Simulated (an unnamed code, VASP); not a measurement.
# AgIr2 (Ir-Ag-Ir stack, (100) layers) in two plane-wave programs

Wanted: the spread between two codes on one cell, functional and k mesh. The cell is taken from a series of runs on this material, whose earlier steps may have relaxed, scaled, displaced or heated it; both programs get it as it stands.

Program: the unnamed code. Level of theory: plane waves, with VASP 6.6.1 beside it; PBE. Results are calculated unless marked as measured.

## (1) The starting structure

The cell holds 3 atoms: 2 Ir and 1 Ag. Cell: a = 2.572 Å, b = 2.572 Å, c = 33.131 Å, α = 90.0°, β = 90.0°, γ = 90.0°. It derives from AgIr2. Vacuum lies along c.

Structure file:

```xyz
3
Lattice="2.5717 0.0000 0.0000 0.0000 2.5717 0.0000 0.0000 0.0000 33.1314" Properties=species:S:1:pos:R:3
Ir    0.0000    0.0000    5.1932
Ir    0.0000    0.0000    9.8968
Ag    1.2858    1.2858    7.5450
```

## (2) VASP: zone-centre phonons, PBE

Second derivatives magnify differences that forces hide, and they need a tight electronic threshold.

Lines of VASP's logs that name or quote its potential files are left out.

Contents of INCAR:

```
SYSTEM = AgIr2
PREC = Accurate
ENCUT = 500
EDIFF = 1E-08
NELM = 120
ISMEAR = 1
SIGMA = 0.2
LREAL = .FALSE.
ALGO = Normal
GGA = PE
NBANDS = 20
LASPH = .TRUE.
LORBIT = 11
LWAVE = .FALSE.
LCHARG = .FALSE.
ISIF = 2
IBRION = 8
GGA_COMPAT = .FALSE.
NELMDL = -8
KPAR = 2
```

Contents of POSCAR:

```
AgIr2
1.0
    2.5716708870      0.0000000000      0.0000000000
    0.0000000000      2.5716708870      0.0000000000
    0.0000000000      0.0000000000     33.1313893308
Ir Ag
2 1
Direct
    0.0000000000      0.0000000000      0.1567467503
    0.0000000000      0.0000000000      0.2987125681
    0.5000000000      0.5000000000      0.2277296592
```

Contents of KPOINTS:

```
Automatic mesh
0
Gamma
6 6 1
0 0 0
```

PAW data sets: Ir and Ag (PBE family, release 64).

Launch:

```
$ mpirun -np 2 vasp_std
```

Numbers of over 12 decimals in the logs are rounded to 6 here.

The log of the run:

```text
[banner, memory and clock lines left out]
running    2 mpi-ranks, on    1 nodes
 distrk:  each k-point on    1 cores,    2 groups
 distr:  one band on    1 cores,    1 groups

 POSCAR found type information on POSCAR IrAg
 POSCAR found :  2 types and       3 ions
 LDA part: xc-table for (Slater+PW92), standard interpolation
 POSCAR, INCAR and KPOINTS ok, starting setup
 FFT: planning ... GRIDC
 FFT: planning ... GRID_SOFT
 FFT: planning ... GRID
 WAVECAR not read
 entering main loop
       N       E                     dE             d eps       ncg     rms          rms(c)
DAV:   1     0.223903169755E+03    0.22390E+03   -0.10450E+04   400   0.108E+03
DAV:   2    -0.464127879998E+01   -0.22854E+03   -0.21303E+03   516   0.294E+02
DAV:   3    -0.174168898171E+02   -0.12776E+02   -0.11995E+02   460   0.708E+01
DAV:   4    -0.177160248941E+02   -0.29914E+00   -0.29416E+00   516   0.123E+01
DAV:   5    -0.177238442523E+02   -0.78194E-02   -0.78431E-02   508   0.150E+00
DAV:   6    -0.177240425849E+02   -0.19833E-03   -0.19847E-03   560   0.225E-01
DAV:   7    -0.177240475891E+02   -0.50042E-05   -0.50046E-05   508   0.262E-02
DAV:   8    -0.177240479185E+02   -0.32934E-06   -0.32927E-06   536   0.525E-03    0.155E+01
DAV:   9    -0.168128362470E+02    0.91121E+00   -0.26426E+00   480   0.167E+01    0.849E+00
DAV:  10    -0.167374975154E+02    0.75339E-01   -0.36691E-01   508   0.626E+00    0.227E+00
DAV:  11    -0.167242589292E+02    0.13239E-01   -0.10312E-01   528   0.523E+00    0.110E+00
DAV:  12    -0.167184046153E+02    0.58543E-02   -0.19053E-02   468   0.220E+00    0.144E-01
DAV:  13    -0.167184245554E+02   -0.19940E-04   -0.18754E-03   524   0.410E-01    0.723E-02
DAV:  14    -0.167183768634E+02    0.47692E-04   -0.28466E-04   496   0.228E-01    0.239E-02
[...]
DAV:  22    -0.167184086268E+02   -0.18880E-05   -0.60837E-08   340   0.859E-04    0.168E-04
DAV:  23    -0.167184093911E+02   -0.76438E-06   -0.18496E-08   332   0.637E-04    0.106E-04
DAV:  24    -0.167184098702E+02   -0.47903E-06   -0.75513E-09   292   0.236E-04    0.816E-05
DAV:  25    -0.167184102416E+02   -0.37139E-06   -0.85214E-09   300   0.307E-04    0.471E-05
DAV:  26    -0.167184103279E+02   -0.86309E-07   -0.74602E-10   308   0.983E-05    0.429E-05
DAV:  27    -0.167184104044E+02   -0.76501E-07   -0.77122E-10   264   0.104E-04    0.183E-05
DAV:  28    -0.167184104239E+02   -0.19553E-07   -0.15751E-10   280   0.463E-05    0.740E-06
DAV:  29    -0.167184104305E+02   -0.66120E-08   -0.72035E-12   256   0.299E-05
   1 F= -.16718410E+02 E0= -.16723625E+02  d E =0.156423E-01
 Linear response reoptimize wavefunctions to high precision
DAV:   1    -0.167184104349E+02   -0.43615E-08    0.20600E-11   272   0.170E-05
DAV:   2    -0.167184104349E+02    0.00000E+00    0.25250E-11   268   0.766E-06
 Linear response DOF=           4
 Linear response progress:
  Degree of freedom:   1/  4
       N       E                     dE             d eps       ncg     rms          rms(c)
RMM:   1    -0.172090153628E+00   -0.17209E+00   -0.13720E-01  1050   0.243E+00
RMM:   2    -0.172628796686E+00   -0.53864E-03   -0.42640E-03   936   0.420E-01    0.112E-01
RMM:   3    -0.172041130126E+00    0.58767E-03   -0.21049E-04   909   0.102E-01    0.650E-02
RMM:   4    -0.171759216830E+00    0.28191E-03   -0.43062E-04  1002   0.115E-01    0.140E-01
RMM:   5    -0.171565460700E+00    0.19376E-03   -0.36466E-05   973   0.415E-02    0.166E-02
RMM:   6    -0.171546887805E+00    0.18573E-04   -0.26401E-06   839   0.146E-02    0.983E-03
RMM:   7    -0.171510586197E+00    0.36302E-04   -0.51295E-06   935   0.132E-02    0.468E-03
RMM:   8    -0.171484826103E+00    0.25760E-04   -0.79157E-07  1010   0.590E-03    0.713E-03
RMM:   9    -0.171482805929E+00    0.20202E-05   -0.33612E-08   975   0.151E-03    0.326E-03
RMM:  10    -0.171481766708E+00    0.10392E-05   -0.87829E-09   929   0.819E-04    0.103E-03
RMM:  11    -0.171481430127E+00    0.33658E-06   -0.59878E-09  1023   0.305E-04    0.540E-04
RMM:  12    -0.171481226326E+00    0.20380E-06   -0.38205E-10  1026   0.855E-05    0.338E-04
RMM:  13    -0.171481105904E+00    0.12042E-06   -0.30203E-10  1008   0.493E-05    0.196E-04
RMM:  14    -0.171481053812E+00    0.52092E-07    0.20557E-11   947   0.373E-05    0.564E-05
RMM:  15    -0.171481046204E+00    0.76080E-08   -0.58018E-10  1030   0.172E-05    0.292E-05
 first order change of Fermi-energy  -0.16143E-02
 force on displaced ion       1 direction 1 :  -0.668   0.000  -0.001
 Linear response progress:
  Degree of freedom:   2/  4
       N       E                     dE             d eps       ncg     rms          rms(c)
RMM:   1    -0.261704700127E+00   -0.26170E+00   -0.16155E-01   657   0.247E+00
RMM:   2    -0.260200027516E+00    0.15047E-02   -0.35198E-03   572   0.453E-01    0.168E-01
RMM:   3    -0.260407847877E+00   -0.20782E-03   -0.45947E-04   589   0.140E-01    0.173E-01
RMM:   4    -0.262095701638E+00   -0.16879E-02   -0.31440E-04   558   0.127E-01    0.449E-01
RMM:   5    -0.260630325321E+00    0.14654E-02   -0.40419E-04   645   0.138E-01    0.392E-02
RMM:   6    -0.260570583583E+00    0.59742E-04   -0.57584E-05   569   0.663E-02    0.250E-02
RMM:   7    -0.260532674863E+00    0.37909E-04   -0.70957E-06   581   0.158E-02    0.784E-03
RMM:   8    -0.260475446347E+00    0.57229E-04   -0.82461E-07   567   0.794E-03    0.136E-03
RMM:   9    -0.260466339780E+00    0.91066E-05   -0.14326E-07   633   0.242E-03    0.337E-03
RMM:  10    -0.260463412001E+00    0.29278E-05   -0.20468E-08   551   0.120E-03    0.580E-04
RMM:  11    -0.260460628640E+00    0.27834E-05   -0.90302E-09   629   0.479E-04    0.288E-04
RMM:  12    -0.260459890599E+00    0.73804E-06   -0.12775E-09   664   0.174E-04    0.482E-05
RMM:  13    -0.260459646517E+00    0.24408E-06   -0.70996E-10   661   0.788E-05    0.355E-05
RMM:  14    -0.260459245211E+00    0.40131E-06   -0.23489E-09   614   0.113E-04    0.446E-05
RMM:  15    -0.260459139024E+00    0.10619E-06   -0.10225E-09   674   0.633E-05    0.124E-05
RMM:  16    -0.260459003926E+00    0.13510E-06   -0.54693E-10   683   0.382E-05    0.130E-05
RMM:  17    -0.260458997008E+00    0.69179E-08   -0.48225E-10   672   0.238E-05    0.735E-06
 first order change of Fermi-energy   0.23092E+00
 force on displaced ion       1 direction 3 :   0.000  -0.000  -3.643
 Linear response progress:
  Degree of freedom:   3/  4
       N       E                     dE             d eps       ncg     rms          rms(c)
RMM:   1    -0.284496688255E+00   -0.28450E+00   -0.19562E-01  1093   0.322E+00
RMM:   2    -0.283040260098E+00    0.14564E-02   -0.81172E-04   900   0.428E-01    0.719E-02
RMM:   3    -0.282738675183E+00    0.30158E-03   -0.20011E-04   970   0.935E-02    0.400E-02
RMM:   4    -0.282406878388E+00    0.33180E-03   -0.26919E-04   950   0.885E-02    0.847E-03
RMM:   5    -0.282390807586E+00    0.16071E-04   -0.65649E-06   972   0.156E-02    0.464E-03
RMM:   6    -0.282320196651E+00    0.70611E-04   -0.84176E-07   982   0.380E-03    0.936E-04
RMM:   7    -0.282310227302E+00    0.99693E-05   -0.13996E-07  1000   0.105E-03    0.292E-04
RMM:   8    -0.282306848813E+00    0.33785E-05   -0.27756E-08   993   0.463E-04    0.790E-05
RMM:   9    -0.282305972215E+00    0.87660E-06   -0.34019E-09  1024   0.132E-04    0.284E-05
RMM:  10    -0.282305975904E+00   -0.36891E-08   -0.13678E-09  1038   0.382E-05    0.730E-06
 first order change of Fermi-energy   0.13588E-02
 force on displaced ion       3 direction 1 :  -1.491   0.000   0.000
 Linear response progress:
  Degree of freedom:   4/  4
       N       E                     dE             d eps       ncg     rms          rms(c)
RMM:   1    -0.351082473819E+00   -0.35108E+00   -0.20220E-01   716   0.342E+00
RMM:   2    -0.346829582816E+00    0.42529E-02   -0.29701E-03   562   0.511E-01    0.181E-01
RMM:   3    -0.353663725904E+00   -0.68341E-02    0.73344E-04   539   0.248E-01    0.811E-01
RMM:   4    -0.348550932794E+00    0.51128E-02   -0.10136E-03   558   0.265E-01    0.426E-01
RMM:   5    -0.346691636662E+00    0.18593E-02   -0.25024E-04   550   0.144E-01    0.793E-02
RMM:   6    -0.346559672908E+00    0.13196E-03   -0.28951E-05   548   0.490E-02    0.257E-02
RMM:   7    -0.346540480461E+00    0.19192E-04   -0.41820E-06   535   0.153E-02    0.651E-03
RMM:   8    -0.346519464949E+00    0.21016E-04   -0.13133E-06   598   0.718E-03    0.382E-03
RMM:   9    -0.346512485288E+00    0.69797E-05   -0.44384E-08   607   0.170E-03    0.328E-03
RMM:  10    -0.346510385654E+00    0.20996E-05   -0.56145E-09   594   0.517E-04    0.180E-03
RMM:  11    -0.346509333522E+00    0.10521E-05   -0.53344E-09   618   0.409E-04    0.386E-04
RMM:  12    -0.346509185567E+00    0.14796E-06   -0.35626E-10   585   0.153E-04    0.146E-04
RMM:  13    -0.346509415474E+00   -0.22991E-06   -0.19327E-09   626   0.127E-04    0.196E-04
RMM:  14    -0.346509563935E+00   -0.14846E-06   -0.90955E-12   638   0.525E-05    0.607E-05
RMM:  15    -0.346509520014E+00    0.43921E-07   -0.94778E-10   657   0.672E-05    0.115E-04
RMM:  16    -0.346509515423E+00    0.45914E-08    0.27812E-09   667   0.406E-05    0.799E-06
 first order change of Fermi-energy   0.15631E-03
 force on displaced ion       3 direction 3 :  -0.000  -0.000  -7.091
 Linear response finished
```

Parts of OUTCAR (step 2):

```text
ion  position               nearest neighbor table
   1  0.000  0.000  0.157-   3 2.97   3 2.97   3 2.97   3 2.97
   2  0.000  0.000  0.299-   3 2.97   3 2.97   3 2.97   3 2.97
   3  0.500  0.500  0.228-   1 2.97   2 2.97   1 2.97   2 2.97   1 2.97   2 2.97   1 2.97   2 2.97

  LATTYP: Found a simple tetragonal cell.
 ALAT       =     2.5716708870
 C/A-ratio  =    12.8832151495

 Subroutine GETGRP returns: Found 16 space group operations
 (whereof  8 operations were pure point group operations)

The static configuration has the point symmetry C_4v.
 The point group associated with its full space group is D_4h.

 Found     10 irreducible k-points:

   k-points           NKPTS =     10   k-points in BZ     NKDIM =     10   number of bands    NBANDS=     20

   dimension x,y,z NGX =    20 NGY =   20 NGZ =  250
   dimension x,y,z NGXF=    40 NGYF=   40 NGZF=  500

   ENCUT  =  500.0 eV  36.75 Ry    6.06 a.u.   4.69  4.69 60.41*2*pi/ulx,y,z

   NELECT =      29.0000    total number of electrons

 k-points in reciprocal lattice and weights: Automatic mesh
   0.00000000  0.00000000  0.00000000       0.028
   0.16666667  0.00000000  0.00000000       0.111
   0.33333333  0.00000000  0.00000000       0.111
   0.50000000  0.00000000  0.00000000       0.056
   0.16666667  0.16666667  0.00000000       0.111
   0.33333333  0.16666667  0.00000000       0.222
   0.50000000  0.16666667  0.00000000       0.111
   0.33333333  0.33333333  0.00000000       0.111
   0.50000000  0.33333333  0.00000000       0.111
   0.50000000  0.50000000  0.00000000       0.028

 average (electrostatic) potential at core
       1 -60.6876       2 -60.6876       3 -81.8086

  Total        0.5008385      0.5008385     -0.5697741      0.0000000      0.0000000      0.0000000
  in kB        3.6621644      3.6621644     -4.1662266      0.0000000      0.0000000      0.0000000
  external PRESSURE =       1.0527008 kB  Pullay stress =       0.0000000 kB

  energy-cutoff  :      500.00
  volume of cell :      219.11
      direct lattice vectors                 reciprocal lattice vectors
     2.571670887  0.000000000  0.000000000     0.388852246  0.000000000  0.000000000
     0.000000000  2.571670887  0.000000000     0.000000000  0.388852246  0.000000000
     0.000000000  0.000000000 33.131389331     0.000000000  0.000000000  0.030182857

 POSITION                                       TOTAL-FORCE (eV/Angst)
 -----------------------------------------------------------------------------------
      0.00000      0.00000      5.19324        -0.000000      0.000000      0.115742
      0.00000      0.00000      9.89676         0.000000      0.000000     -0.115742
      1.28584      1.28584      7.54500        -0.000000      0.000000     -0.000000
 -----------------------------------------------------------------------------------
    total drift:                               -0.000000      0.000000     -0.000052

 Eigenvectors and eigenvalues of the dynamical matrix
 ----------------------------------------------------

   1 f  =    4.535738 THz    28.498880 2PiTHz  151.295924 cm-1    18.758295 meV
             X         Y         Z           dx          dy          dz
      0.000000  0.000000  5.193238     0.000000    0.000000   -0.330986
      0.000000  0.000000  9.896762     0.000000    0.000000   -0.330986
      1.285835  1.285835  7.545000     0.000000    0.000000    0.883683

   2 f  =    2.180745 THz    13.702024 2PiTHz   72.741820 cm-1     9.018832 meV
             X         Y         Z           dx          dy          dz
      0.000000  0.000000  5.193238    -0.000000    0.000000   -0.707107
      0.000000  0.000000  9.896762    -0.000000    0.000000    0.707107
      1.285835  1.285835  7.545000     0.000000   -0.000000    0.000000

   3 f  =    2.078544 THz    13.059876 2PiTHz   69.332760 cm-1     8.596163 meV
             X         Y         Z           dx          dy          dz
      0.000000  0.000000  5.193238    -0.193789    0.267269    0.000000
      0.000000  0.000000  9.896762    -0.193789    0.267269   -0.000000
      1.285835  1.285835  7.545000     0.519102   -0.715932    0.000000

   4 f  =    2.078544 THz    13.059876 2PiTHz   69.332760 cm-1     8.596163 meV
             X         Y         Z           dx          dy          dz
      0.000000  0.000000  5.193238    -0.267269   -0.193789    0.000000
      0.000000  0.000000  9.896762    -0.267269   -0.193789    0.000000
      1.285835  1.285835  7.545000     0.715932    0.519102    0.000000

   5 f  =    0.869343 THz     5.462246 2PiTHz   28.998175 cm-1     3.595314 meV
             X         Y         Z           dx          dy          dz
      0.000000  0.000000  5.193238     0.707107   -0.000000    0.000000
      0.000000  0.000000  9.896762    -0.707107    0.000000   -0.000000
      1.285835  1.285835  7.545000    -0.000000    0.000000    0.000000

   6 f  =    0.869343 THz     5.462246 2PiTHz   28.998175 cm-1     3.595314 meV
             X         Y         Z           dx          dy          dz
      0.000000  0.000000  5.193238     0.000000    0.707107    0.000000
      0.000000  0.000000  9.896762    -0.000000   -0.707107   -0.000000
      1.285835  1.285835  7.545000    -0.000000    0.000000    0.000000

   7 f/i=    0.000016 THz     0.000099 2PiTHz    0.000523 cm-1     0.000065 meV
             X         Y         Z           dx          dy          dz
      0.000000  0.000000  5.193238     0.000000    0.000000    0.624858
      0.000000  0.000000  9.896762     0.000000   -0.000000    0.624858
      1.285835  1.285835  7.545000     0.000000    0.000000    0.468085

   8 f/i=    0.002849 THz     0.017900 2PiTHz    0.095027 cm-1     0.011782 meV
             X         Y         Z           dx          dy          dz
      0.000000  0.000000  5.193238     0.571665   -0.253401   -0.000000
      0.000000  0.000000  9.896762     0.571665   -0.253401    0.000000
      1.285835  1.285835  7.545000     0.426824   -0.189197    0.000000

   9 f/i=    0.002849 THz     0.017900 2PiTHz    0.095027 cm-1     0.011782 meV
             X         Y         Z           dx          dy          dz
      0.000000  0.000000  5.193238     0.253401    0.571665   -0.000000
      0.000000  0.000000  9.896762     0.253401    0.571665    0.000000
      1.285835  1.285835  7.545000     0.189197    0.426824    0.000000

 ELASTIC MODULI CONTR FROM IONIC RELAXATION (kBar)
 Direction    XX          YY          ZZ          XY          YZ          ZX
 --------------------------------------------------------------------------------
 XX         -96.4969    -96.4969   -172.9454      0.0000      0.0000     -0.0000
 YY         -96.4969    -96.4969   -172.9454      0.0000      0.0000     -0.0000
 ZZ        -172.9454   -172.9454   -309.9595      0.0000      0.0000     -0.0000
 XY           0.0000      0.0000      0.0000     -0.0000     -0.0000      0.0000
 YZ           0.0000      0.0000      0.0000     -0.0000    -73.1603      0.0000
 ZX          -0.0000     -0.0000     -0.0000      0.0000      0.0000     -7.7038
 --------------------------------------------------------------------------------
```

(Continued in part 2 of 2.)

[Lines on the potential files, build, host, timing and source positions are cut from VASP's logs without a mark.]

[Logs are printed without paths, hosts, clocks, repeated set-up lines and the standing remarks that a program may print on its own settings, such as how far it seeks lower states.]

[Hosts, paths, dates, database ids (printed as entryN), source tags and the programs' standing remarks are cut or masked in the printed files.]

[VASP runs that did not converge can be left out without a line of their own.]
